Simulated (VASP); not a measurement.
# Be3GeTe (Pm-3m) in VASP: single point with PBE

Aim: the single point of Be3GeTe with PBE.

Program: VASP 6.6.1. These are calculated values, not measurements. Logs are shortened: lines on timing, memory, paths and dates and some standing lists are left out, and cuts for length are marked.

### 1 The cell of the first run

The structure is cubic, space group Pm-3m (No. 221). The conventional cell has a = 4.707 Å, b = 4.707 Å, c = 4.707 Å, α = 90.00°, β = 90.00°, γ = 90.00°. Within 4.4 Å of Ge (site symmetry m-3m) lie 12 Be at 3.33 Å and 8 Te at 4.08 Å. Within 3.1 Å of Te (site symmetry m-3m) lie 6 Be at 2.35 Å. Be (site symmetry 4/mmm) has 2 Te at 2.35 Å within 3.1 Å.

### 2 Single point, PBE

The input, INCAR:

```
ALGO = Normal ; EDIFF = 1E-6
ENCUT = 600 ; GGA = PE
GGA_COMPAT = False ; ISIF = 2
ISMEAR = -1 ; LASPH = True
LCHARG = True ; LELF = True
LREAL = False ; LVHAR = True
LWAVE = False ; NBANDS = 21
NELM = 120 ; PREC = Accurate
SIGMA = 0.15
```

The input, KPOINTS:

```
k-points
0
Gamma
  10 10 10
```

The input, POSCAR:

```
Be3GeTe
1.0
    4.7067000000      0.0000000000      0.0000000000
    0.0000000000      4.7067000000      0.0000000000
    0.0000000000      0.0000000000      4.7067000000
Ge Te Be
1 1 3
Direct
    0.0000000000      0.0000000000      0.0000000000
    0.5000000000      0.5000000000      0.5000000000
    0.5000000000      0.5000000000      0.0000000000
    0.5000000000      0.0000000000      0.5000000000
    0.0000000000      0.5000000000      0.5000000000
```

Potentials or basis: VASP PAW PBE potentials, release 64 (Ge_d, Te, Be).

Run with:

```
$ cat potpaw_PBE.64/Ge_d/POTCAR potpaw_PBE.64/Te/POTCAR potpaw_PBE.64/Be/POTCAR > POTCAR
$ mpirun -np 1 vasp_std > vasp.out
```

OUTCAR:

```text
EDIFF = 1E-6
   ENCUT = 600
   GGA = PE
   ISIF = 2
   ISMEAR = -1
   LASPH = True
   LREAL = False
   NELM = 120
   PREC = Accurate

 ion  position               nearest neighbor table
   1  0.000  0.000  0.000-
   2  0.500  0.500  0.500-   3 2.35   4 2.35   5 2.35   3 2.35   4 2.35   5 2.35
   3  0.500  0.500  0.000-   2 2.35   2 2.35
   4  0.500  0.000  0.500-   2 2.35   2 2.35
   5  0.000  0.500  0.500-   2 2.35   2 2.35

  LATTYP: Found a simple cubic cell.
 ALAT       =     4.7067000000

  Lattice vectors:

 A1 = (   4.7067000000,   0.0000000000,   0.0000000000)
 A2 = (   0.0000000000,   4.7067000000,   0.0000000000)
 A3 = (   0.0000000000,   0.0000000000,   4.7067000000)

Analysis of symmetry for initial positions (statically):
=====================================================================
 Subroutine PRICEL returns:
 Original cell was already a primitive cell.

 Routine SETGRP: Setting up the symmetry group for a
 simple cubic supercell.

 Subroutine GETGRP returns: Found 48 space group operations
 (whereof 48 operations were pure point group operations)
 out of a pool of 48 trial point group operations.

The static configuration has the point symmetry O_h .

Analysis of symmetry for dynamics (positions and initial velocities):
=====================================================================
 Subroutine PRICEL returns:
 Original cell was already a primitive cell.

 Routine SETGRP: Setting up the symmetry group for a
 simple cubic supercell.

 Subroutine GETGRP returns: Found 48 space group operations
 (whereof 48 operations were pure point group operations)
 out of a pool of 48 trial point group operations.

The dynamic configuration has the point symmetry O_h .

 Subroutine INISYM returns: Found 48 space group operations
 (whereof 48 operations are pure point group operations),
 and found     1 'primitive' translations

----------------------------------------------------------------------------------------

                                     Primitive cell

  volume of cell :     104.2676

  direct lattice vectors                    reciprocal lattice vectors
     4.706700000  0.000000000  0.000000000     0.212463085  0.000000000  0.000000000
     0.000000000  4.706700000  0.000000000     0.000000000  0.212463085  0.000000000
     0.000000000  0.000000000  4.706700000     0.000000000  0.000000000  0.212463085

  length of vectors
     4.706700000  4.706700000  4.706700000     0.212463085  0.212463085  0.212463085

  position of ions in fractional coordinates (direct lattice)
     0.000000000  0.000000000  0.000000000
     0.500000000  0.500000000  0.500000000
     0.500000000  0.500000000  0.000000000
     0.500000000  0.000000000  0.500000000
     0.000000000  0.500000000  0.500000000

  ion indices of the primitive-cell ions
   primitive index   ion index
                 1           1
                 2           2
                 3           3
                 4           4
                 5           5

----------------------------------------------------------------------------------------

 KPOINTS: k-points

Automatic generation of k-mesh.
 Grid dimensions read from file:
 generate k-points for:   10   10   10

 Generating k-lattice:

  Cartesian coordinates                     Fractional coordinates (reciprocal lattice)
     0.021246308  0.000000000  0.000000000     0.100000000  0.000000000  0.000000000
     0.000000000  0.021246308  0.000000000     0.000000000  0.100000000  0.000000000
     0.000000000  0.000000000  0.021246308     0.000000000  0.000000000  0.100000000

  Length of vectors
     0.021246308  0.021246308  0.021246308

  Shift w.r.t. Gamma in fractional coordinates (k-lattice)
     0.000000000  0.000000000  0.000000000

 Subroutine IBZKPT returns following result:
 ===========================================

 Found     56 irreducible k-points:

 Following reciprocal coordinates:
            Coordinates               Weight
  0.000000  0.000000  0.000000      1.000000
  0.100000  0.000000  0.000000      6.000000
  0.200000  0.000000  0.000000      6.000000
  0.300000  0.000000  0.000000      6.000000
  0.400000  0.000000  0.000000      6.000000
  0.500000  0.000000  0.000000      3.000000
[... 16 lines left out ...]
  0.200000  0.100000  0.100000     24.000000
  0.300000  0.100000  0.100000     24.000000
 [... further k-points ...]
   k-points           NKPTS =     56   k-points in BZ     NKDIM =     56   number of bands    NBANDS=     21
   number of dos      NEDOS =    301   number of ions     NIONS =      5
   total plane-waves  NPLWV =  64000
   dimension x,y,z NGX =    40 NGY =   40 NGZ =   40
   dimension x,y,z NGXF=    80 NGYF=   80 NGZF=   80
   ions per type =               1   1   3
   NGX,Y,Z   is equivalent  to a cutoff of  14.13, 14.13, 14.13 a.u.
   NGXF,Y,Z  is equivalent  to a cutoff of  28.26, 28.26, 28.26 a.u.
 SYSTEM =  unknown system
   PREC   = accura    normal or accurate (medium, high low for compatibility)
   ISTART =      0    job   : 0-new  1-cont  2-samecut
   ICHARG =      2    charge: 1-file 2-atom 10-const
   ISPIN  =      1    spin polarized calculation?
   LNONCOLLINEAR =      F non collinear calculations
   LSORBIT =      F    spin-orbit coupling
   LASPH  =      T    aspherical Exc in radial PAW
   ENCUT  =  600.0 eV  44.10 Ry    6.64 a.u.   9.40  9.40  9.40*2*pi/ulx,y,z
   NELM   =    120;   NELMIN=  2; NELMDL= -5     # of ELM steps
   EDIFF  = 0.1E-05   stopping-criterion for ELM
   LREAL  =      F    real-space projection
   EDIFFG = 0.1E-04   stopping-criterion for IOM
   NSW    =      0    number of steps for IOM
   IBRION =     -1    ionic relax: 0-MD 1-quasi-New 2-CG
   NFREE  =      0    steps in history (QN), initial steepest desc. (CG)
   ISIF   =      2    stress and relaxation
   ISYM   =      2    0-nonsym 1-usesym 2-fastsym
   POTIM  = 0.5000    time-step for ionic-motion
   TEBEG  =    0.0;   TEEND  =   0.0 temperature during run
   PSTRESS=    0.0 pullay stress
   NELECT =      26.0000    total number of electrons
   NUPDOWN=      -1.0000    fix difference up-down
   EMIN   =  10.00;   EMAX   =-10.00  energy-range for DOS
   EFERMI =   0.00;   METHOD = LEGACY
   ISMEAR =    -1;   SIGMA  =   0.15  broadening in eV -4-tet -1-fermi 0-gaus
   EFERMI_NEDOS =   21; number of points for ismear=-14 and -15
   IALGO  =     38    algorithm
   IMIX   =      4    mixing-type and parameters
     AMIX     =   0.40;   BMIX     =  1.00
     AMIX_MAG =   1.60;   BMIX_MAG =  1.00
  volume/ion in A,a.u.               =      20.85       140.73
  Fermi-wavevector in a.u.,A,eV,Ry     =   1.030424  1.947220 14.446316  1.061774
  Thomas-Fermi vector in A             =   2.164522
   LORBIT       =      0    0 simple, 1 ext, 2 COOP (PROOUT), +10 PAW based schemes
   GGA     = PE    functional components
   LHFCALC =     F    Hartree Fock is set to
   AEXX    =    0.0000 exact exchange contribution
   IVDW    =     0    specifies the selected vdW correction
   LEPSILON=     F    determine dielectric tensor
   LRPA    =     F    only Hartree local field effects (RPA)
 non-spin polarized calculation
  energy-cutoff  :      600.00
  volume of cell :      104.27
 maximum number of plane-waves:      3514
 NGX is ok and might be reduce to    40
   NGX = 19   NGY = 19   NGZ = 19

 number of electron      25.9999983 magnetization

 Free energy of the ion-electron system (eV)
  ---------------------------------------------------
  ext. energy  EPLUGINS =         0.00000000
  ---------------------------------------------------
  free energy    TOTEN  =       -12.32078327 eV

  energy without entropy =      -12.06366946  energy(sigma->0) =      -12.19222636

 E-fermi :   4.2853     XC(G=0):  -9.0352

 val. band max:        4.2512094823   @ k =   0.4000   0.2000   0.1000
 cond. band min:       4.2868750727   @ k =   0.5000   0.2000   0.1000
 fundamental gap:      0.0356655904
 Fermi energy:         4.2853228905

 k-point     1 :       0.0000    0.0000    0.0000
  band No.  band energies     occupation
      1     -20.1120      2.00000
      2     -20.1120      2.00000
      3     -20.1120      2.00000
      4     -20.1102      2.00000
      5     -20.1102      2.00000
      6      -9.2598      2.00000
[... 13 lines left out ...]
     20       9.9164      0.00000
     21       9.9164      0.00000

 k-point     2 :       0.1000    0.0000    0.0000
  band No.  band energies     occupation
      1     -20.1120      2.00000
      2     -20.1120      2.00000
      3     -20.1120      2.00000
      4     -20.1102      2.00000
      5     -20.1101      2.00000
      6      -9.2468      2.00000
[... 13 lines left out ...]
     20       9.9673      0.00000
     21      10.0206      0.00000

 k-point     3 :       0.2000    0.0000    0.0000
  band No.  band energies     occupation
      1     -20.1120      2.00000
      2     -20.1120      2.00000
      3     -20.1120      2.00000
      4     -20.1102      2.00000
      5     -20.1099      2.00000
      6      -9.2120      2.00000
[... 13 lines left out ...]
     20       9.5762      0.00000
     21       9.5913      0.00000

 k-point     4 :       0.3000    0.0000    0.0000
  band No.  band energies     occupation
      1     -20.1121      2.00000
      2     -20.1121      2.00000
      3     -20.1120      2.00000
      4     -20.1102      2.00000
      5     -20.1097      2.00000
      6      -9.1674      2.00000
[... 13 lines left out ...]
     20       9.0348      0.00000
     21       9.0445      0.00000

 k-point     5 :       0.4000    0.0000    0.0000
  band No.  band energies     occupation
      1     -20.1121      2.00000
      2     -20.1121      2.00000
      3     -20.1119      2.00000
      4     -20.1102      2.00000
      5     -20.1096      2.00000
      6      -9.1299      2.00000
[... 13 lines left out ...]
     20       8.5390      0.00000
     21       8.5399      0.00000

 k-point     6 :       0.5000    0.0000    0.0000
  band No.  band energies     occupation
      1     -20.1122      2.00000
      2     -20.1122      2.00000
      3     -20.1119      2.00000
      4     -20.1102      2.00000
      5     -20.1095      2.00000
      6      -9.1152      2.00000
[... 13 lines left out ...]
     20       8.3031      0.00000
     21       8.3031      0.00000

 k-point     7 :       0.1000    0.1000    0.0000
  band No.  band energies     occupation
      1     -20.1120      2.00000
      2     -20.1120      2.00000
      3     -20.1120      2.00000
      4     -20.1101      2.00000
      5     -20.1101      2.00000
      6      -9.2342      2.00000
[... 13 lines left out ...]
     20       9.6695      0.00000
     21       9.8212      0.00000
[... 291 lines left out ...]
      1     -20.1124      2.00000
      2     -20.1121      2.00000
      3     -20.1121      2.00000
      4     -20.1098      2.00000
      5     -20.1092      2.00000
      6      -9.0303      2.00000
[... 13 lines left out ...]
     20       8.3669      0.00000
     21       9.5467      0.00000

 k-point    21 :       0.5000    0.5000    0.0000
  band No.  band energies     occupation
      1     -20.1124      2.00000
      2     -20.1121      2.00000
      3     -20.1121      2.00000
      4     -20.1098      2.00000
      5     -20.1092      2.00000
      6      -9.0209      2.00000
[... 13 lines left out ...]
     20       8.5176      0.00000
     21       9.4075      0.00000

 k-point    22 :       0.1000    0.1000    0.1000
  band No.  band energies     occupation
      1     -20.1120      2.00000
      2     -20.1120      2.00000
      3     -20.1120      2.00000
      4     -20.1101      2.00000
      5     -20.1101      2.00000
      6      -9.2219      2.00000
[... 13 lines left out ...]
     20       9.2461      0.00000
     21      10.0141      0.00000

 k-point    23 :       0.2000    0.1000    0.1000
  band No.  band energies     occupation
      1     -20.1120      2.00000
      2     -20.1120      2.00000
      3     -20.1120      2.00000
      4     -20.1101      2.00000
      5     -20.1099      2.00000
      6      -9.1890      2.00000
[... 13 lines left out ...]
     20       8.7139      0.00000
     21       9.6237      0.00000

 k-point    24 :       0.3000    0.1000    0.1000
  band No.  band energies     occupation
      1     -20.1121      2.00000
      2     -20.1121      2.00000
      3     -20.1120      2.00000
      4     -20.1101      2.00000
      5     -20.1097      2.00000
      6      -9.1470      2.00000
[... 13 lines left out ...]
     20       8.5503      0.00000
     21       9.1097      0.00000

 [... further k-points ...]
[... 5 lines left out ...]
  --------------------------------------------------------------------------------------
  -------------------------------------------------------------------------------------
  Total       -0.5848643     -0.5848643     -0.5848643      0.0000000      0.0000000      0.0000000
  in kB       -8.9870289     -8.9870289     -8.9870289      0.0000000      0.0000000      0.0000000
  external PRESSURE =      -8.9870289 kB  Pullay stress =       0.0000000 kB

 VOLUME and BASIS-vectors are now :
 -----------------------------------------------------------------------------
  energy-cutoff  :      600.00
  volume of cell :      104.27
      direct lattice vectors                 reciprocal lattice vectors
     4.706700000  0.000000000  0.000000000     0.212463085  0.000000000  0.000000000
     0.000000000  4.706700000  0.000000000     0.000000000  0.212463085  0.000000000
     0.000000000  0.000000000  4.706700000     0.000000000  0.000000000  0.212463085

 POSITION                                       TOTAL-FORCE (eV/Angst)
 -----------------------------------------------------------------------------------
      0.00000      0.00000      0.00000         0.000000      0.000000      0.000000
      2.35335      2.35335      2.35335         0.000000      0.000000      0.000000
      2.35335      2.35335      0.00000         0.000000      0.000000      0.000000
      2.35335      0.00000      2.35335         0.000000      0.000000      0.000000
      0.00000      2.35335      2.35335         0.000000      0.000000      0.000000
 -----------------------------------------------------------------------------------
    total drift:                               -0.000000      0.000000      0.000000

  FREE ENERGIE OF THE ION-ELECTRON SYSTEM (eV)
  ---------------------------------------------------
  free  energy   TOTEN  =       -12.3207832694 eV

  energy  without entropy=      -12.0636694571  energy(sigma->0) =      -12.19222636
```

Wall time 2.2 min (1 thread of Intel Xeon 8259CL, shared host); peak memory 0.35 GiB.

What came out:

```yaml
Free_energy: -12.3208 eV
Pressure: -0.9 GPa
Band_gap_on_the_k_mesh: zero (bands 13 and 14 overlap by 0.93 eV)
```

Caveat: spin-orbit coupling is left out, which moves the levels of the heavy elements.

The gap in the log of VASP goes by the Fermi energy; the results here count the filled bands.